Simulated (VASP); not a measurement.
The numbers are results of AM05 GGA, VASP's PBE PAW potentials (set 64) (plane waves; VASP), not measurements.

Input for VASP

File POSCAR:
```
Sr atom
1
   12.0000000000     0.0000000000     0.0000000000
    0.0000000000    12.5000000000     0.0000000000
    0.0000000000     0.0000000000    13.0000000000
Sr
1
Direct
  0.0000000000   0.0000000000   0.0000000000
```

**INCAR**
```
# general
SYSTEM =Sr atom
PREC   =Normal
ENCUT  =520   # plane-wave cut-off (eV)
LREAL  =.FALSE.
LASPH  =.TRUE.   # aspherical one-centre terms
ISYM   =0

# electronic loop
EDIFF  =1E-6   # SCF stop (eV)
NELM   =200   # most electronic steps
ALGO   =All   # all-band CG
LMAXMIX=4   # l cut-off of mixed one-centre charges

# smearing
ISMEAR =0   # Gaussian
SIGMA  =0.01

# functional
GGA    =AM   # AM05

# spin
ISPIN  =2   # spin-polarised
MAGMOM =0
NUPDOWN=0

# output
LWAVE  =.FALSE.
LCHARG =.FALSE.
LORBIT =10
```

**KPOINTS**
```
Automatic mesh
0
Gamma
1 1 1
0 0 0
```

POTCAR, in this order: Sr_sv (PBE.64 set). Program: vasp_gam. Read from the step before: WAVECAR.

The resulting files:

### OSZICAR
```
       N       E                     dE             d eps       ncg     rms           ort
SDA:   1    -0.351560388110E-01   -0.35156E-01    0.00000E+00     9   0.332E-02   0.000E+00
CGA:   2    -0.364800672896E-01   -0.13240E-02   -0.13327E-02     9   0.948E-03  -0.432E-04
CGA:   3    -0.366259725367E-01   -0.14591E-03   -0.14574E-03     9   0.112E-03  -0.242E-05
CGA:   4    -0.366503207533E-01   -0.24348E-04   -0.24355E-04     9   0.650E-04  -0.168E-05
CGA:   5    -0.366642146593E-01   -0.13894E-04   -0.13907E-04     9   0.370E-04  -0.433E-05
CGA:   6    -0.366748852773E-01   -0.10671E-04   -0.11311E-04     9   0.284E-04  -0.565E-05
CGA:   7    -0.366809279695E-01   -0.60427E-05   -0.61520E-05     9   0.152E-04  -0.371E-05
CGA:   8    -0.366844322925E-01   -0.35043E-05   -0.36272E-05     9   0.629E-05  -0.269E-05
CGA:   9    -0.366858355424E-01   -0.14032E-05   -0.14527E-05     9   0.232E-05  -0.105E-05
CGA:  10    -0.366863116399E-01   -0.47610E-06   -0.47657E-06     9   0.797E-06  -0.660E-07
   1 F= -.36686312E-01 E0= -.36686312E-01  d E =-.486094E-45  mag=     0.0000
```

**OUTCAR**
```
------------------------ aborting loop because EDIFF is reached ----------------------------------------
  FORCE on cell =-STRESS in cart. coord.  units (eV):
  Direction    XX          YY          ZZ          XY          YZ          ZX
  --------------------------------------------------------------------------------------
  Total       -0.0288879     -0.0178069     -0.0117530     -0.0000065      0.0000185     -0.0000074
  in kB       -0.0237351     -0.0146307     -0.0096566     -0.0000053      0.0000152     -0.0000061
  external PRESSURE =      -0.0160075 kB  Pullay stress =       0.0000000 kB
  volume of cell :     1950.00
      direct lattice vectors                 reciprocal lattice vectors
    12.000000000  0.000000000  0.000000000     0.083333333  0.000000000  0.000000000
     0.000000000 12.500000000  0.000000000     0.000000000  0.080000000  0.000000000
     0.000000000  0.000000000 13.000000000     0.000000000  0.000000000  0.076923077
 POSITION                                       TOTAL-FORCE (eV/Angst)
 -----------------------------------------------------------------------------------
      0.00000      0.00000      0.00000        -0.000024      0.000022     -0.000025
 -----------------------------------------------------------------------------------
    total drift:                               -0.000024      0.000022     -0.000025
  FREE ENERGIE OF THE ION-ELECTRON SYSTEM (eV)
  ---------------------------------------------------
  free  energy   TOTEN  =        -0.0366863116 eV

  energy  without entropy=       -0.0366863116  energy(sigma->0) =       -0.03668631

 total charge

# of ion       s       p       d       tot
------------------------------------------
    1        2.151   5.586   0.000   7.737

 magnetization (x)

# of ion       s       p       d       tot
------------------------------------------
    1        0.000  -0.000   0.000  -0.000
```
(Selected blocks of OUTCAR.)

The atom is in its closed-shell 5s² singlet, the ground state of strontium.

The cell is a free atom in a box.
